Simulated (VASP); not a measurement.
Shape and ions are relaxed at each volume.

Energy against volume of AlB$_{2}$ (AlB2 type). Calculation: optB86b-vdW, VASP's PBE PAW potentials (set 64) (plane waves; VASP 6.6.1).

```tsv
V (Å³/atom)	E (eV/atom)
8.063	-4.93431
8.320	-4.94870
8.577	-4.95306
8.835	-4.94928
9.092	-4.93856
```

Problem. Fit a third-order Birch-Murnaghan equation of state.

Solution. 
```
Item                                            Result
---------------------------------------  -------------
volume per atom                          8.58 Å^3/atom
bulk modulus                                   171 GPa
pressure derivative of the bulk modulus           5.18
```

The compound is AlB2 in the AlB2 type structure. It was relaxed first.
